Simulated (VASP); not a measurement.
# YP (R3m) in VASP: notebook

Runs on YP. Level: PBE. Tasks: single point.

Everything below comes from runs of VASP 6.6.1. Logs are shortened: lines on timing, memory, paths and dates and some standing lists are left out, and cuts for length are marked.

## (1) The cell of the first run

The structure is trigonal, space group R3m (No. 160). Conventional cell: a = 4.559 Å, b = 4.559 Å, c = 10.533 Å, α = 90.00°, β = 90.00°, γ = 120.00°. Within 3.6 Å of Y (site symmetry 3m) lie 4 P at 2.72 to 2.75 Å. Within 3.6 Å of P (site symmetry 3m) lie 4 Y at 2.72 to 2.75 Å.

## (2) Single point, PBE (epitaxial 111 strain +2.5%)

The input, INCAR:

```
SYSTEM = YP
ALGO     = Normal         ! electronic algorithm
EDIFF    = 1E-6           ! SCF threshold, eV
ENCUT    = 500            ! plane-wave cutoff, eV
GGA      = PE             ! functional
GGA_COMPAT= .False.      
ISIF     = 2              ! what is computed and relaxed
ISMEAR   = 0              ! smearing method
LASPH    = .True.         ! aspherical terms in the spheres
LCHARG   = .False.        ! write CHGCAR
LREAL    = .False.        ! projectors in reciprocal space
LWAVE    = .False.        ! write WAVECAR
NBANDS   = 15             ! bands
NELM     = 120            ! most SCF steps
PREC     = Accurate       ! precision mode
SIGMA    = 0.01           ! smearing width, eV
```

The input, KPOINTS:

```
k-points
0
Gamma
  4 4 4
  0 0 0
```

The input, POSCAR:

```
YP
1.0
   -0.1219998825      3.1015181030      3.1015181030
    3.1015181030     -0.1219998825      3.1015181030
    3.1015181030      3.1015181030     -0.1219998825
Y P
1 1
Direct
   -0.0042016060     -0.0042016060     -0.0042016060
    0.2542016060      0.2542016060      0.2542016060
```

Potentials or basis: VASP PAW PBE potentials, release 64 (Y_sv, P).

On the command line:

```bash
$ cat potpaw_PBE.64/Y_sv/POTCAR potpaw_PBE.64/P/POTCAR > POTCAR
$ mpirun -np 1 vasp_std > vasp.out
```

OUTCAR:

```text
SYSTEM = YP
   EDIFF = 1E-6
   ENCUT = 500
   GGA = PE
   ISIF = 2
   ISMEAR = 0
   LASPH = .True.
   LREAL = .False.
   NELM = 120
   PREC = Accurate

 ion  position               nearest neighbor table
   1  0.996  0.996  0.996-   2 2.72   2 2.75   2 2.75   2 2.75
   2  0.254  0.254  0.254-   1 2.72   1 2.75   1 2.75   1 2.75

  LATTYP: Found a trigonal (rhomboedric) cell.
 ALAT       =     4.3879053155
 COS(alpha) =     0.4603083482

  Lattice vectors:

 A1 = (  -0.1219998825,   3.1015181030,   3.1015181030)
 A2 = (   3.1015181030,  -0.1219998825,   3.1015181030)
 A3 = (   3.1015181030,   3.1015181030,  -0.1219998825)

Analysis of symmetry for initial positions (statically):
=====================================================================
 Subroutine PRICEL returns:
 Original cell was already a primitive cell.

 Routine SETGRP: Setting up the symmetry group for a
 trigonal (rhombohedral) supercell.

 Subroutine GETGRP returns: Found  6 space group operations
 (whereof  6 operations were pure point group operations)
 out of a pool of 12 trial point group operations.

The static configuration has the point symmetry C_3v.

Analysis of symmetry for dynamics (positions and initial velocities):
=====================================================================
 Subroutine PRICEL returns:
 Original cell was already a primitive cell.

 Routine SETGRP: Setting up the symmetry group for a
 trigonal (rhombohedral) supercell.

 Subroutine GETGRP returns: Found  6 space group operations
 (whereof  6 operations were pure point group operations)
 out of a pool of 12 trial point group operations.

The dynamic configuration has the point symmetry C_3v.

 Subroutine INISYM returns: Found  6 space group operations
 (whereof  6 operations are pure point group operations),
 and found     1 'primitive' translations

----------------------------------------------------------------------------------------

                                     Primitive cell

  volume of cell :      63.1885

  direct lattice vectors                    reciprocal lattice vectors
    -0.121999883  3.101518103  3.101518103    -0.151998167  0.158221911  0.158221911
     3.101518103 -0.121999883  3.101518103     0.158221911 -0.151998167  0.158221911
     3.101518103  3.101518103 -0.121999883     0.158221911  0.158221911 -0.151998167

  length of vectors
     4.387905316  4.387905316  4.387905316     0.270502844  0.270502844  0.270502844

  position of ions in fractional coordinates (direct lattice)
     0.995798394  0.995798394  0.995798394
     0.254201606  0.254201606  0.254201606

  ion indices of the primitive-cell ions
   primitive index   ion index
                 1           1
                 2           2

----------------------------------------------------------------------------------------

 KPOINTS: k-points

Automatic generation of k-mesh.
 Grid dimensions read from file:
 generate k-points for:    4    4    4

 Generating k-lattice:

  Cartesian coordinates                     Fractional coordinates (reciprocal lattice)
    -0.037999542  0.039555478  0.039555478     0.250000000  0.000000000 -0.000000000
     0.039555478 -0.037999542  0.039555478     0.000000000  0.250000000 -0.000000000
     0.039555478  0.039555478 -0.037999542     0.000000000  0.000000000  0.250000000

  Length of vectors
     0.067625711  0.067625711  0.067625711

  Shift w.r.t. Gamma in fractional coordinates (k-lattice)
     0.000000000  0.000000000  0.000000000

 Subroutine IBZKPT returns following result:
 ===========================================

 Found     13 irreducible k-points:

 Following reciprocal coordinates:
            Coordinates               Weight
  0.000000  0.000000  0.000000      1.000000
  0.250000  0.000000  0.000000      6.000000
  0.500000  0.000000  0.000000      3.000000
  0.250000  0.250000  0.000000      6.000000
  0.500000  0.250000  0.000000     12.000000
 -0.250000  0.250000  0.000000      6.000000
  0.500000  0.500000  0.000000      3.000000
  0.250000  0.250000  0.250000      2.000000
  0.500000  0.250000  0.250000      6.000000
 -0.250000  0.250000  0.250000      6.000000
  0.500000  0.500000  0.250000      6.000000
 -0.250000  0.500000  0.250000      6.000000
  0.500000  0.500000  0.500000      1.000000
   k-points           NKPTS =     13   k-points in BZ     NKDIM =     13   number of bands    NBANDS=     15
   number of dos      NEDOS =    301   number of ions     NIONS =      2
   total plane-waves  NPLWV =  32768
   dimension x,y,z NGX =    32 NGY =   32 NGZ =   32
   dimension x,y,z NGXF=    64 NGYF=   64 NGZF=   64
   ions per type =               1   1
   NGX,Y,Z   is equivalent  to a cutoff of  12.12, 12.12, 12.12 a.u.
   NGXF,Y,Z  is equivalent  to a cutoff of  24.25, 24.25, 24.25 a.u.
 SYSTEM =  YP
   PREC   = accura    normal or accurate (medium, high low for compatibility)
   ISTART =      0    job   : 0-new  1-cont  2-samecut
   ICHARG =      2    charge: 1-file 2-atom 10-const
   ISPIN  =      1    spin polarized calculation?
   LNONCOLLINEAR =      F non collinear calculations
   LSORBIT =      F    spin-orbit coupling
   LASPH  =      T    aspherical Exc in radial PAW
   ENCUT  =  500.0 eV  36.75 Ry    6.06 a.u.   8.00  8.00  8.00*2*pi/ulx,y,z
   NELM   =    120;   NELMIN=  2; NELMDL= -5     # of ELM steps
   EDIFF  = 0.1E-05   stopping-criterion for ELM
   LREAL  =      F    real-space projection
   EDIFFG = 0.1E-04   stopping-criterion for IOM
   NSW    =      0    number of steps for IOM
   IBRION =     -1    ionic relax: 0-MD 1-quasi-New 2-CG
   NFREE  =      0    steps in history (QN), initial steepest desc. (CG)
   ISIF   =      2    stress and relaxation
   ISYM   =      2    0-nonsym 1-usesym 2-fastsym
   POTIM  = 0.5000    time-step for ionic-motion
   TEBEG  =    0.0;   TEEND  =   0.0 temperature during run
   PSTRESS=    0.0 pullay stress
   NELECT =      16.0000    total number of electrons
   NUPDOWN=      -1.0000    fix difference up-down
   EMIN   =  10.00;   EMAX   =-10.00  energy-range for DOS
   EFERMI =   0.00;   METHOD = LEGACY
   ISMEAR =     0;   SIGMA  =   0.01  broadening in eV -4-tet -1-fermi 0-gaus
   EFERMI_NEDOS =   21; number of points for ismear=-14 and -15
   IALGO  =     38    algorithm
   IMIX   =      4    mixing-type and parameters
     AMIX     =   0.40;   BMIX     =  1.00
     AMIX_MAG =   1.60;   BMIX_MAG =  1.00
  volume/ion in A,a.u.               =      31.59       213.21
  Fermi-wavevector in a.u.,A,eV,Ry     =   1.035704  1.957196 14.594729  1.072682
  Thomas-Fermi vector in A             =   2.170060
   LORBIT       =      0    0 simple, 1 ext, 2 COOP (PROOUT), +10 PAW based schemes
   GGA     = PE    functional components
   LHFCALC =     F    Hartree Fock is set to
   AEXX    =    0.0000 exact exchange contribution
   IVDW    =     0    specifies the selected vdW correction
   LEPSILON=     F    determine dielectric tensor
   LRPA    =     F    only Hartree local field effects (RPA)
 non-spin polarized calculation
 Gauss-broadening in eV      SIGMA  =   0.01
  energy-cutoff  :      500.00
  volume of cell :       63.19
 maximum number of plane-waves:      1616
   NGX = 15   NGY = 15   NGZ = 15

 number of electron      16.0000000 magnetization

 Free energy of the ion-electron system (eV)
  ---------------------------------------------------
  ext. energy  EPLUGINS =         0.00000000
  ---------------------------------------------------
  free energy    TOTEN  =       -14.02586296 eV

  energy without entropy =      -14.02586296  energy(sigma->0) =      -14.02586296

 E-fermi :   1.5049     XC(G=0):  -8.4384

 val. band max:        1.4321764149   @ k =   0.5000   0.5000   0.0000
 cond. band min:       3.0285404488   @ k =   0.5000   0.5000   0.0000
 fundamental gap:      1.5963640338
 Fermi energy:         1.5048868908

 k-point     1 :       0.0000    0.0000    0.0000
  band No.  band energies     occupation
      1     -40.3106      2.00000
      2     -20.2768      2.00000
      3     -20.2740      2.00000
      4     -20.2740      2.00000
      5      -7.1468      2.00000
      6       0.5026      2.00000
      7       0.5026      2.00000
      8       0.7771      2.00000
      9       4.2646      0.00000
     10       4.7417      0.00000
     11       4.7417      0.00000
     12       7.9488      0.00000
     13       8.3414      0.00000
     14       8.3414      0.00000
     15       9.8461      0.00000

 k-point     2 :       0.2500    0.0000    0.0000
  band No.  band energies     occupation
      1     -40.3089      2.00000
      2     -20.3166      2.00000
      3     -20.2819      2.00000
      4     -20.2783      2.00000
      5      -6.8487      2.00000
      6      -0.0772      2.00000
      7       0.7150      2.00000
      8       0.8841      2.00000
      9       4.5134      0.00000
     10       4.6974      0.00000
     11       5.6128      0.00000
     12       6.8758      0.00000
     13       7.7691      0.00000
     14       8.1191      0.00000
     15       8.6665      0.00000

 k-point     3 :       0.5000    0.0000    0.0000
  band No.  band energies     occupation
      1     -40.3071      2.00000
      2     -20.3577      2.00000
      3     -20.2877      2.00000
      4     -20.2827      2.00000
      5      -6.5393      2.00000
      6      -0.3518      2.00000
      7       0.8994      2.00000
      8       0.9706      2.00000
      9       4.7823      0.00000
     10       4.8674      0.00000
     11       5.3990      0.00000
     12       6.3065      0.00000
     13       6.6043      0.00000
     14       6.8557      0.00000
     15      10.2825      0.00000

 k-point     4 :       0.2500    0.2500    0.0000
  band No.  band energies     occupation
      1     -40.3081      2.00000
      2     -20.3201      2.00000
      3     -20.2895      2.00000
      4     -20.2880      2.00000
      5      -6.7419      2.00000
      6      -0.2432      2.00000
      7       0.8229      2.00000
      8       0.9987      2.00000
      9       3.6187      0.00000
     10       5.2200      0.00000
     11       6.3739      0.00000
     12       6.9337      0.00000
     13       7.1616      0.00000
     14       7.6128      0.00000
     15       9.4910      0.00000
[... 109 lines left out ...]
 k-point    11 :       0.5000    0.5000    0.2500
  band No.  band energies     occupation
      1     -40.3057      2.00000
      2     -20.3585      2.00000
      3     -20.3038      2.00000
      4     -20.2973      2.00000
      5      -6.4187      2.00000
      6      -0.1999      2.00000
      7       0.7640      2.00000
      8       0.9971      2.00000
      9       3.6588      0.00000
     10       5.0014      0.00000
     11       5.3459      0.00000
     12       6.5125      0.00000
     13       6.9653      0.00000
     14       8.2451      0.00000
     15      10.3758      0.00000

 k-point    12 :      -0.2500    0.5000    0.2500
  band No.  band energies     occupation
      1     -40.3055      2.00000
      2     -20.3482      2.00000
      3     -20.3175      2.00000
      4     -20.3035      2.00000
      5      -6.3293      2.00000
      6       0.1411      2.00000
      7       0.3197      2.00000
      8       1.3337      2.00000
      9       3.0465      0.00000
     10       4.5204      0.00000
     11       5.6207      0.00000
     12       6.1564      0.00000
     13       7.2661      0.00000
     14      10.0321      0.00000
     15      10.1761      0.00000

 k-point    13 :       0.5000    0.5000    0.5000
  band No.  band energies     occupation
      1     -40.3058      2.00000
      2     -20.3707      2.00000
      3     -20.2896      2.00000
      4     -20.2896      2.00000
      5      -6.5091      2.00000
      6      -0.1409      2.00000
      7       0.7552      2.00000
      8       0.7552      2.00000
      9       4.9924      0.00000
     10       5.2059      0.00000
     11       5.2059      0.00000
     12       6.4283      0.00000
     13       6.6262      0.00000
     14       6.6262      0.00000
     15      10.8607      0.00000

------------------------ aborting loop because EDIFF is reached ----------------------------------------

  FORCE on cell =-STRESS in cart. coord.  units (eV):
  Direction    XX          YY          ZZ          XY          YZ          ZX
  --------------------------------------------------------------------------------------
  -------------------------------------------------------------------------------------
  Total       -0.4279561     -0.4279561     -0.4279561      0.1878379      0.1878379      0.1878379
  in kB      -10.8510552    -10.8510552    -10.8510552      4.7627304      4.7627304      4.7627304
  external PRESSURE =     -10.8510552 kB  Pullay stress =       0.0000000 kB

 VOLUME and BASIS-vectors are now :
 -----------------------------------------------------------------------------
  energy-cutoff  :      500.00
  volume of cell :       63.19
      direct lattice vectors                 reciprocal lattice vectors
    -0.121999883  3.101518103  3.101518103    -0.151998167  0.158221911  0.158221911
     3.101518103 -0.121999883  3.101518103     0.158221911 -0.151998167  0.158221911
     3.101518103  3.101518103 -0.121999883     0.158221911  0.158221911 -0.151998167

 POSITION                                       TOTAL-FORCE (eV/Angst)
 -----------------------------------------------------------------------------------
      6.05549      6.05549      6.05549         0.002298      0.002298      0.002298
      1.54581      1.54581      1.54581        -0.002298     -0.002298     -0.002298
 -----------------------------------------------------------------------------------
    total drift:                                0.000055      0.000055      0.000055

  FREE ENERGIE OF THE ION-ELECTRON SYSTEM (eV)
  ---------------------------------------------------
  free  energy   TOTEN  =       -14.0258629624 eV

  energy  without entropy=      -14.0258629624  energy(sigma->0) =      -14.02586296
```

Run time: 8.1 s. Hardware: 1 thread of Intel Xeon Platinum 8488C (Sapphire Rapids), shared host; peak memory 0.19 GiB.

What came out:

```yaml
Free_energy: -14.0259 eV
Pressure: -1.1 GPa
Largest_force: 0.004 eV/Å
Band_gap_on_the_k_mesh: 1.60 eV
```

Forces on the atoms (eV/Å):
```
Y    0.002  0.002  0.002
P   -0.002 -0.002 -0.002
```

Stress tensor (GPa, compression positive):
```
-1.09  0.48  0.48
 0.48 -1.09  0.48
 0.48  0.48 -1.09
```

Levels at points of the mesh, in eV from the valence-band top:
| k point | band 6 | band 7 | band 8 | band 9 | band 10 | band 11 |
| --- | --- | --- | --- | --- | --- | --- |
| (0.00, 0.00, 0.00) | -0.93 | -0.93 | -0.66 | 2.83 | 3.31 | 3.31 |
| (0.50, 0.00, 0.00) | -1.78 | -0.53 | -0.46 | 3.35 | 3.44 | 3.97 |
| (0.50, 0.50, 0.00) | -2.03 | -0.16 | 0.00 | 1.60 | 3.37 | 4.34 |
| (0.50, 0.50, 0.50) | -1.57 | -0.68 | -0.68 | 3.56 | 3.77 | 3.77 |

Caveat: the k points lie up to 0.42 Å⁻¹ apart; the cell differs from its parent crystal (epitaxial 111 strain +2.5%); the structure was generated, so it needn't be the stable form of YP. A k mesh can miss the band edges.

## (3) Single point, PBE (epitaxial 111 strain +2.5%)

The input, INCAR:

```
SYSTEM = YP
PREC = Accurate ; ENCUT = 500
EDIFF = 1E-6 ; ISMEAR = -1
SIGMA = 0.02 ; LREAL = .FALSE.
LASPH = .TRUE. ; NELM = 120
ALGO = Normal ; ISIF = 2
LWAVE = .FALSE. ; LCHARG = .TRUE.
GGA = PE ; LELF = .TRUE.
LVHAR = .TRUE. ; NBANDS = 15
GGA_COMPAT = .FALSE.
```

The input, KPOINTS:

```
Automatic mesh
0
G
  8 8 8
  0 0 0
```

POSCAR is that of step 2.

Potentials or basis: VASP PAW PBE potentials, release 64 (Y_sv, P).

On the command line:

```bash
$ cat potpaw_PBE.64/Y_sv/POTCAR potpaw_PBE.64/P/POTCAR > POTCAR
$ mpirun -np 1 vasp_std > vasp.out
```

Wall time 24 s (1 thread of Intel Xeon Platinum 8488C (Sapphire Rapids), shared host); peak memory 0.22 GiB.

It converged, with:

| Property | Result |
| --- | --- |
| Free energy | -14.0263 eV |
| Pressure | -1.1 GPa |
| Band gap on the k mesh | 1.60 eV |

Stress tensor (GPa, compression positive):
```
-1.07  0.48  0.48
 0.48 -1.07  0.48
 0.48  0.48 -1.07
```

Levels at points of the mesh, in eV from the valence-band top:
```
           k point  band 6  band 7  band 8  band 9  band 10  band 11
(0.00, 0.00, 0.00)   -0.93   -0.93   -0.66    2.83     3.31     3.31
(0.50, 0.00, 0.00)   -1.78   -0.53   -0.46    3.35     3.43     3.97
(0.50, 0.50, 0.00)   -2.03   -0.16    0.00    1.60     3.37     4.34
(0.50, 0.50, 0.50)   -1.57   -0.68   -0.68    3.56     3.77     3.77
```

Caveat: the cell differs from its parent crystal (epitaxial 111 strain +2.5%); the structure was generated, so it needn't be the stable form of YP. A k mesh can miss the band edges.
